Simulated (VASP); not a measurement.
# Ge6Mo (Im-3m) in VASP: notebook, part 2 of 2

VASP 6.6.1.

**3. Single point, PBE (species swapped into the RuF6 type (Im-3m, No. 229))**

Contents of INCAR:

```
ALGO = Fast
EDIFF = 1E-6
ENCUT = 520
GGA = PE
ISIF = 2
ISMEAR = 0
LASPH = True
LCHARG = False
LREAL = False
LWAVE = False
NBANDS = 58
NELM = 100
PREC = Accurate
SIGMA = 0.1
```

Contents of KPOINTS:

```
k-points
0
Gamma
  4 4 4
```

Contents of POSCAR:

```
Ge6Mo
1.0
   -3.5454074100      3.5454074100      3.5454074100
    3.5454074100     -3.5454074100      3.5454074100
    3.5454074100      3.5454074100     -3.5454074100
Ge Mo
6 1
Direct
    0.0000000000      0.2915476600      0.2915476600
    0.0000000000      0.7084523400      0.7084523400
    0.2915476600      0.0000000000      0.2915476600
    0.7084523400      0.0000000000      0.7084523400
    0.2915476600      0.2915476600      0.0000000000
    0.7084523400      0.7084523400      0.0000000000
    0.0000000000      0.0000000000      0.0000000000
```

Potentials or basis: VASP PAW PBE potentials, release 64 (Ge_d, Mo_sv).

Started as:

```sh
$ cat potpaw_PBE.64/Ge_d/POTCAR potpaw_PBE.64/Mo_sv/POTCAR > POTCAR
$ mpirun -np 1 vasp_std > vasp.out
```

OUTCAR:

```text
EDIFF = 1E-6
   ENCUT = 520
   GGA = PE
   ISIF = 2
   ISMEAR = 0
   LASPH = True
   LREAL = False
   NELM = 100
   PREC = Accurate

 ion  position               nearest neighbor table
   1  0.000  0.292  0.292-   7 2.07
   2  0.000  0.708  0.708-   7 2.07
   3  0.292  0.000  0.292-   7 2.07
   4  0.708  0.000  0.708-   7 2.07
   5  0.292  0.292  0.000-   7 2.07
   6  0.708  0.708  0.000-   7 2.07
   7  0.000  0.000  0.000-   1 2.07   2 2.07   3 2.07   4 2.07   5 2.07   6 2.07

  LATTYP: Found a body centered cubic cell.
 ALAT       =     7.0908148200

  Lattice vectors:

 A1 = (  -3.5454074100,   3.5454074100,   3.5454074100)
 A2 = (   3.5454074100,  -3.5454074100,   3.5454074100)
 A3 = (   3.5454074100,   3.5454074100,  -3.5454074100)

Analysis of symmetry for initial positions (statically):
=====================================================================
 Subroutine PRICEL returns:
 Original cell was already a primitive cell.

 Routine SETGRP: Setting up the symmetry group for a
 body centered cubic supercell.

 Subroutine GETGRP returns: Found 48 space group operations
 (whereof 48 operations were pure point group operations)
 out of a pool of 48 trial point group operations.

The static configuration has the point symmetry O_h .

Analysis of symmetry for dynamics (positions and initial velocities):
=====================================================================
 Subroutine PRICEL returns:
 Original cell was already a primitive cell.

 Routine SETGRP: Setting up the symmetry group for a
 body centered cubic supercell.

 Subroutine GETGRP returns: Found 48 space group operations
 (whereof 48 operations were pure point group operations)
 out of a pool of 48 trial point group operations.

[... 115 lines left out ...]
  Fermi-wavevector in a.u.,A,eV,Ry     =   1.341109  2.534328 24.471072  1.798573
  Thomas-Fermi vector in A             =   2.469369
   LORBIT       =      0    0 simple, 1 ext, 2 COOP (PROOUT), +10 PAW based schemes
   GGA     = PE    functional components
   LHFCALC =     F    Hartree Fock is set to
   AEXX    =    0.0000 exact exchange contribution
   IVDW    =     0    specifies the selected vdW correction
   LEPSILON=     F    determine dielectric tensor
   LRPA    =     F    only Hartree local field effects (RPA)
 non-spin polarized calculation
 RMM-DIIS sequential band-by-band and
 Gauss-broadening in eV      SIGMA  =   0.10
  energy-cutoff  :      520.00
  volume of cell :      178.26
 maximum number of plane-waves:      4874
 NGX is ok and might be reduce to    48
   NGX = 23   NGY = 23   NGZ = 23

 number of electron      97.9999972 magnetization

 Free energy of the ion-electron system (eV)
  ---------------------------------------------------
  ext. energy  EPLUGINS =         0.00000000
  ---------------------------------------------------
  free energy    TOTEN  =       -22.05861480 eV

  energy without entropy =      -22.00820919  energy(sigma->0) =      -22.03341199

 E-fermi :   4.4268     XC(G=0):  -9.4351

 val. band max:        4.3834277385   @ k =   0.2500   0.2500   0.0000
 cond. band min:       4.4424617936   @ k =   0.5000   0.5000   0.2500
 fundamental gap:      0.0590340550
 Fermi energy:         4.4268292544

 k-point     1 :       0.0000    0.0000    0.0000
  band No.  band energies     occupation
      1     -56.4578      2.00000
      2     -31.3144      2.00000
      3     -31.3144      2.00000
      4     -31.3144      2.00000
      5     -20.8307      2.00000
      6     -20.8307      2.00000
[... 477 lines left out ...]
     57       7.9134      0.00000
     58       8.1197      0.00000

------------------------ aborting loop because EDIFF is reached ----------------------------------------

  FORCE on cell =-STRESS in cart. coord.  units (eV):
  Direction    XX          YY          ZZ          XY          YZ          ZX
  --------------------------------------------------------------------------------------
  -------------------------------------------------------------------------------------
  Total       37.4882661     37.4882661     37.4882661      0.0000000      0.0000000      0.0000000
  in kB      336.9360664    336.9360664    336.9360664      0.0000000      0.0000000      0.0000000
  external PRESSURE =     336.9360664 kB  Pullay stress =       0.0000000 kB

 VOLUME and BASIS-vectors are now :
 -----------------------------------------------------------------------------
  energy-cutoff  :      520.00
  volume of cell :      178.26
      direct lattice vectors                 reciprocal lattice vectors
    -3.545407410  3.545407410  3.545407410     0.000000000  0.141027516  0.141027516
     3.545407410 -3.545407410  3.545407410     0.141027516  0.000000000  0.141027516
     3.545407410  3.545407410 -3.545407410     0.141027516  0.141027516  0.000000000

 POSITION                                       TOTAL-FORCE (eV/Angst)
 -----------------------------------------------------------------------------------
      2.06731      0.00000      0.00000        10.712299      0.000000      0.000000
      5.02350      0.00000      0.00000       -10.712299      0.000000      0.000000
      0.00000      2.06731      0.00000         0.000000     10.712299      0.000000
      0.00000      5.02350      0.00000         0.000000    -10.712299      0.000000
      0.00000      0.00000      2.06731        -0.000000     -0.000000     10.712299
      0.00000      0.00000      5.02350         0.000000      0.000000    -10.712299
      0.00000      0.00000      0.00000         0.000000      0.000000     -0.000000
 -----------------------------------------------------------------------------------
    total drift:                                0.000000      0.000000     -0.000000

  FREE ENERGIE OF THE ION-ELECTRON SYSTEM (eV)
  ---------------------------------------------------
  free  energy   TOTEN  =       -22.0586148002 eV

  energy  without entropy=      -22.0082091857  energy(sigma->0) =      -22.03341199
```

Wall time 87 s (1 thread of AMD EPYC 9R45 (Zen 5), shared host); peak memory 0.32 GiB.

Results:

```
Free energy            : -22.0586 eV
Pressure               : 33.7 GPa
Largest force          : 10.712 eV/Å
Band gap on the k mesh : none (metal or under the smearing width)
```

Forces in eV/Å, atoms in the order of the input:
```
Ge   10.712   0.000   0.000
Ge  -10.712   0.000   0.000
Ge    0.000  10.712   0.000
Ge    0.000 -10.712   0.000
Ge    0.000   0.000  10.712
Ge    0.000   0.000 -10.712
Mo    0.000   0.000   0.000
```

Caveat: the pressure on the cell as given is tens of GPa; forces of over 1 eV/Å show positions far from the minimum, so gaps and moduli don't describe the material at rest.
